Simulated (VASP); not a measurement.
Method: vdW-DF-cx, VASP's PBE PAW potentials (set 64) (plane waves; VASP).

VASP ran on this input.

**POSCAR**
```
C
1.0
  1.2340070850  -2.1373624703   0.0000000000
  1.2340070850   2.1373624703   0.0000000000
  0.0000000000   0.0000000000   6.5296351902
C
4
Cart
  0.0000000000   0.0000000000   1.6324087975
  0.0000000000   0.0000000000   4.8972263926
  1.2340070850   0.7124555817   1.6324087975
  1.2340070850  -0.7124555817   4.8972263926
```

**INCAR**
```
EDIFFG=-0.02   # ionic stop
NSW=60   # most ionic steps
GGA=CX
ISMEAR=1   # Methfessel-Paxton
SYSTEM=C
PREC=Accurate
ALGO=Normal
LCHARG=.False.
ISIF=3   # ions, shape and volume
LUSE_VDW=.True.
ENCUT=520   # plane-wave cut-off (eV)
EDIFF=1E-6
LREAL=.False.
AGGAC=0.0
IBRION=2
LASPH=.True.   # aspherical one-centre terms
LWAVE=.False.
NELM=100   # most electronic steps
SIGMA=0.1   # width (eV)
```

**KPOINTS**
```
kpoints
0
gamma
13 13 5
0 0 0
```

POTCAR, in this order: C (PBE.64 set). Program: vasp_std.

Output of the run:

### OSZICAR
```
       N       E                     dE             d eps       ncg     rms          rms(c)
DAV:   1     0.508672201513E+02    0.50867E+02   -0.82469E+03  1520   0.123E+03
DAV:   2    -0.312050694368E+02   -0.82072E+02   -0.75297E+02  2104   0.230E+02
DAV:   3    -0.347641194355E+02   -0.35590E+01   -0.35259E+01  1952   0.478E+01
DAV:   4    -0.348067452166E+02   -0.42626E-01   -0.42583E-01  1828   0.602E+00
DAV:   5    -0.348076997681E+02   -0.95455E-03   -0.95418E-03  1904   0.854E-01    0.906E+00
DAV:   6    -0.331805226511E+02    0.16272E+01   -0.16298E+00  1788   0.871E+00    0.528E+00
DAV:   7    -0.326633676759E+02    0.51715E+00   -0.18799E+00  1768   0.953E+00    0.124E+00
DAV:   8    -0.326682691666E+02   -0.49015E-02   -0.60874E-02  1748   0.171E+00    0.128E-01
DAV:   9    -0.326679456097E+02    0.32356E-03   -0.15441E-03  1884   0.319E-01    0.646E-02
DAV:  10    -0.326680971758E+02   -0.15157E-03   -0.22047E-04  1884   0.130E-01    0.373E-02
DAV:  11    -0.326680980691E+02   -0.89337E-06   -0.48225E-06  1916   0.199E-02
   1 F= -.32668098E+02 E0= -.32668142E+02  d E =-.326681E+02
```

**OUTCAR**
```
------------------------ aborting loop because EDIFF is reached ----------------------------------------
  FORCE on cell =-STRESS in cart. coord.  units (eV):
  Direction    XX          YY          ZZ          XY          YZ          ZX
  --------------------------------------------------------------------------------------
  Total       -0.0511298     -0.0511297      0.0633839      0.0000000      0.0000000     -0.0000000
  in kB       -2.3783159     -2.3783148      2.9483198      0.0000000      0.0000000     -0.0000000
  external PRESSURE =      -0.6027703 kB  Pullay stress =       0.0000000 kB
  volume of cell :       34.44
      direct lattice vectors                 reciprocal lattice vectors
     1.234007085 -2.137362470  0.000000000     0.405184059 -0.233933180  0.000000000
     1.234007085  2.137362470  0.000000000     0.405184059  0.233933180  0.000000000
     0.000000000  0.000000000  6.529635190     0.000000000  0.000000000  0.153147913
 POSITION                                       TOTAL-FORCE (eV/Angst)
 -----------------------------------------------------------------------------------
      0.00000      0.00000      1.63241         0.000000     -0.000000      0.000000
      0.00000      0.00000      4.89723         0.000000      0.000000      0.000000
      1.23401      0.71246      1.63241        -0.000000     -0.000000     -0.000000
      1.23401     -0.71246      4.89723         0.000000      0.000000      0.000000
 -----------------------------------------------------------------------------------
    total drift:                                0.000000     -0.000000      0.000000
  FREE ENERGIE OF THE ION-ELECTRON SYSTEM (eV)
  ---------------------------------------------------
  free  energy   TOTEN  =       -32.6680980691 eV

  energy  without entropy=      -32.6682304343  energy(sigma->0) =      -32.66814219

 reached required accuracy - stopping structural energy minimisation
```
(Selected blocks of OUTCAR.)

OUTCAR:
```
 val. band max:        4.5833959580   @ k =   0.3077   0.3077   0.0000

 cond. band min:       5.2586311045   @ k =   0.3077   0.3077   0.0000


 Fermi energy:         4.6489257222

 k-point     1 :       0.0000    0.0000    0.0000
  band No.  band energies     occupation
      1     -14.7694      2.00000
      2     -14.3886      2.00000
      3      -3.8194      2.00000
      4      -1.5034      2.00000
      5       1.8342      2.00000
      6       1.8343      2.00000
      7       1.8591      2.00000
      8       1.8592      2.00000
      9       9.1802      0.00000
     10      13.1616      0.00000
     11      13.1819      0.00000
     12      13.2302      0.00000

 k-point     2 :       0.0769   -0.0000    0.0000
  band No.  band energies     occupation
      1     -14.6283      2.00000
      2     -14.2507      2.00000
      3      -3.6476      2.00000
      4      -1.3442      2.00000
      5       1.2703      2.00000
      6       1.3126      2.00000
      7       1.5385      2.00000
      8       1.5750      2.00000
      9       9.3479      0.00000
     10      13.2057      0.00000
     11      13.3054      0.00000
     12      13.7628      0.00000

 k-point     3 :       0.1538    0.0000    0.0000
  band No.  band energies     occupation
      1     -14.2062      2.00000
      2     -13.8379      2.00000
      3      -3.1350      2.00000
      4      -0.8714      2.00000
      5      -0.1765      2.00000
      6      -0.0986      2.00000
      7       0.8300      2.00000
      8       0.8820      2.00000
      9       9.8526      0.00000
     10      13.1326      0.00000
     11      13.3360      0.00000
     12      14.2797      0.00000

 k-point     4 :       0.2308   -0.0000    0.0000
  band No.  band energies     occupation
      1     -13.5072      2.00000
      2     -13.1545      2.00000
      3      -2.2919      2.00000
      4      -2.0782      2.00000
      5      -1.9592      2.00000
      6      -0.1024      2.00000
...
```

The compound is C in the graphite structure. It was relaxed first. The start is the result of an earlier pass. The gap between the printed band edges comes from the k-mesh: graphite is a semimetal whose bands meet at K (1/3, 1/3), which the 13 × 13 mesh misses.
